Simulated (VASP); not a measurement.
# Settings for Ir₈C: nudged elastic band

Ir₈C, defect, 9 atoms in the cell. PBE, nudged elastic band; PAW potentials Ir, C (PBE set). VASP 6.6.1.

Wanted: barrier within 0.02 eV.

Path: an interstitial C atom hops to the next site of its kind; Moving images: 3.

The series start from Cutoff ENCUT (eV): 400; k mesh: 4 × 4 × 4; SCF threshold EDIFF (eV): 1e-5; PREC: Normal; LREAL: no. Each series keeps the choices made before it, and each single choice may use up half of a tolerance. Times cover all steps of a run.

## Cutoff ENCUT (eV)

| Cutoff ENCUT (eV) | Barrier (eV) | Time (s) |
|---|---|---|
| 350 | 6.122 | 163 |
| 400 | 6.118 | 249 |
| 450 | 6.117 | 189 |
| 500 | 6.116 | 227 |
| 550 | 6.116 | 229 |
| 600 (reference) | 6.115 | 238 |

## k mesh

| k mesh | Barrier (eV) | Time (s) |
|---|---|---|
| 2 × 2 × 2 | 5.185 | 88 |
| 3 × 3 × 3 | 6.439 | 117 |
| 4 × 4 × 4 | 6.122 | 163 |
| 6 × 6 × 6 (reference) | 6.096 | 326 |

## SCF threshold EDIFF (eV)

| SCF threshold EDIFF (eV) | Barrier (eV) | Time (s) |
|---|---|---|
| 0.001 | 6.096 | 234 |
| 0.0001 | 6.096 | 336 |
| 1e-5 | 6.096 | 326 |
| 1e-6 (reference) | 6.096 | 361 |

## PREC

| PREC | Barrier (eV) | Time (s) |
|---|---|---|
| Normal | 6.096 | 234 |
| Accurate | 6.096 | 398 |

## LREAL

| LREAL | Barrier (eV) | Time (s) |
|---|---|---|
| no | 6.096 | 234 |
| Auto | 6.095 | 463 |

## Question

The rows run from the loosest to the tightest (no order: PREC, LREAL). For each series: choose the loosest value from which every tighter one stays within half of the tolerance; where there is no order, keep the first row unless others stay within half of the tolerance and take at least 30 % less time, and then take the fastest.

## Answer

- Cutoff ENCUT (eV): 350
- k mesh: 6 × 6 × 6, the tightest run, since the next looser one is off by more than half of the tolerance (convergence isn't shown beyond it)
- SCF threshold EDIFF (eV): 0.001
- PREC: Normal
- LREAL: no

## All choices together

| Input | Barrier (eV) | Time (s) |
|---|---|---|
| chosen settings | 6.096 | 234 |
| reference settings throughout | 6.089 | 790 |

The chosen settings stay within the tolerance of the reference run, but the reference itself isn't shown to be converged in: k mesh.

## The input

INCAR.step1:
```
ALGO     = Normal         # electronic algorithm
EDIFF    = 0.001          # SCF threshold, eV
EDIFFG   = -0.02          # ionic threshold
ENCUT    = 350            # plane-wave cutoff, eV
IBRION   = 2              # ionic algorithm
ISIF     = 2              # what is computed and relaxed
ISMEAR   = 1              # smearing method
KPAR     = 6            
LASPH    = T              # aspherical terms in the spheres
LCHARG   = F              # write CHGCAR
LREAL    = F              # projectors in reciprocal space
LWAVE    = F              # write WAVECAR
NELM     = 100            # most SCF steps
NSW      = 100            # ionic steps
POTIM    = 0.5            # step
PREC     = Normal         # precision mode
SIGMA    = 0.1            # smearing width, eV
```

INCAR.step3, as INCAR.step1 but for:
```
- EDIFFG = -0.02
- IBRION = 2
- ISIF = 2
- KPAR = 6
- POTIM = 0.5
+ EDIFFG = -0.05
+ IBRION = 1
+ IMAGES = 3
+ KPAR = 2
+ POTIM = 0.3
+ SPRING = -5
```

KPOINTS:
```
Automatic mesh
0
Gamma
  6 6 6
  0 0 0
```

00/POSCAR:
```
Ir8C
1.0
    0.0000000000      3.8312000000      3.8312000000
    3.8312000000      0.0000000000      3.8312000000
    3.8312000000      3.8312000000      0.0000000000
Ir C
8 1
Direct
    0.0000000000      0.0000000000      0.0000000000
    0.9899727530      0.9899727530      0.5100272470
    0.9899727530      0.5100272470      0.9899727530
    0.9899727530      0.5100272470      0.5100272470
    0.5100272470      0.9899727530      0.9899727530
    0.5100272470      0.9899727530      0.5100272470
    0.5100272470      0.5100272470      0.9899727530
    0.5000000000      0.5000000000      0.5000000000
    0.2500000000      0.2500000000      0.2500000000
```

01/POSCAR:
```
Ir8C
1.0
    0.0000000000      3.8312000000      3.8312000000
    3.8312000000      0.0000000000      3.8312000000
    3.8312000000      3.8312000000      0.0000000000
Ir C
8 1
Direct
   -0.0128074533     -0.0041145348     -0.0041337111
    0.9831370629      0.9934271642      0.5065728381
    0.9831373815      0.5065728111      0.9934271606
    0.9679565384      0.5120088427      0.5120280123
    0.4919936092      0.9879710386      0.9879920703
    0.5009798391      0.9538156792      0.5461843585
    0.5009794612      0.5461843008      0.9538156936
    0.4789443653      0.5041346339      0.5041136055
    0.3556790418      0.2500000694      0.2499999670
```

02/POSCAR:
```
Ir8C
1.0
    0.0000000000      3.8312000000      3.8312000000
    3.8312000000      0.0000000000      3.8312000000
    3.8312000000      3.8312000000      0.0000000000
Ir C
8 1
Direct
   -0.0185838850     -0.0074509973     -0.0074316712
    0.9757250249      0.9915174395      0.5084828399
    0.9757253286      0.5084825366      0.9915171348
    0.9620759588      0.5074752258      0.5074558581
    0.4770072782      0.9925248202      0.9925440493
    0.4699536879      0.9377019264      0.5622985886
    0.4699541724      0.5622981048      0.9377014418
    0.4665336855      0.5074509203      0.5074317013
    0.4716087526      0.2500000404      0.2500000405
```

03/POSCAR:
```
Ir8C
1.0
    0.0000000000      3.8312000000      3.8312000000
    3.8312000000      0.0000000000      3.8312000000
    3.8312000000      3.8312000000      0.0000000000
Ir C
8 1
Direct
   -0.0236161820     -0.0120284172     -0.0120073895
    0.9620049667      0.9934305014      0.5065697897
    0.9620052774      0.5065694793      0.9934301906
    0.9571482589      0.5041352400      0.5041142062
    0.4653978945      0.9958647511      0.9958857813
    0.4430231974      0.9538652408      0.5461352140
    0.4430236289      0.5461347824      0.9538648090
    0.4523482138      0.5120284049      0.5120073713
    0.5886647449      0.2500000223      0.2500000223
```

04/POSCAR:
```
Ir8C
1.0
    0.0000000000      3.8312000000      3.8312000000
    3.8312000000      0.0000000000      3.8312000000
    3.8312000000      3.8312000000      0.0000000000
Ir C
8 1
Direct
   -0.0455280835     -0.0100274720     -0.0100274720
    0.9544719165      0.9899725280      0.5100274720
    0.9544719165      0.5100274720      0.9899725280
    0.9444444444      0.5000000000      0.5000000000
    0.4444444444      1.0000000000      1.0000000000
    0.4344169724      0.9899725280      0.5100274720
    0.4344169724      0.5100274720      0.9899725280
    0.4344169724      0.5100274720      0.5100274720
    0.6944444444      0.2500000000      0.2500000000
```

POSCAR.step1:
```
Ir8C
1.0
    0.0000000000      3.8312000000      3.8312000000
    3.8312000000      0.0000000000      3.8312000000
    3.8312000000      3.8312000000      0.0000000000
Ir C
8 1
Direct
    0.0000000000      0.0000000000      0.0000000000
    0.0000000000      0.0000000000      0.5000000000
    0.0000000000      0.5000000000      0.0000000000
    0.0000000000      0.5000000000      0.5000000000
    0.5000000000      0.0000000000      0.0000000000
    0.5000000000      0.0000000000      0.5000000000
    0.5000000000      0.5000000000      0.0000000000
    0.5000000000      0.5000000000      0.5000000000
    0.2500000000      0.2500000000      0.2500000000
```

POSCAR.step2:
```
Ir8C
1.0
    0.0000000000      3.8312000000      3.8312000000
    3.8312000000      0.0000000000      3.8312000000
    3.8312000000      3.8312000000      0.0000000000
Ir C
8 1
Direct
    0.0000000000      0.0000000000      0.0000000000
    0.0000000000      0.0000000000      0.5000000000
    0.0000000000      0.5000000000      0.0000000000
    0.0000000000      0.5000000000      0.5000000000
    0.5000000000      0.0000000000      0.0000000000
    0.5000000000      0.0000000000      0.5000000000
    0.5000000000      0.5000000000      0.0000000000
    0.5000000000      0.5000000000      0.5000000000
   -0.2500000000      0.2500000000      0.2500000000
```

Commands (each step's output is kept before the next begins):
```
cat potpaw_PBE.64/Ir/POTCAR potpaw_PBE.64/C/POTCAR > POTCAR
cp INCAR.step1 INCAR
cp POSCAR.step1 POSCAR
mpirun -np 6 vasp_std > vasp.out
cp POSCAR.step2 POSCAR
mpirun -np 6 vasp_std > vasp.out
# 00 and 04 hold the relaxed ends, the second shifted as a whole so that the mean position stays; the images between are interpolated (pair-distance (IDPP))
cp INCAR.step3 INCAR
mpirun -np 6 vasp_std > vasp.out
```

Limits: the cell holds 9 atoms, so the vacancy or interstitial meets its own images and the barrier isn't that of a lone defect; the middle image stays on the straight, symmetric line between the sites; a way around it wasn't tried.

The chosen input took VASP 6.6.1 234 s on 6 cores (Intel Xeon 6975P-C (Granite Rapids)), a shared host.
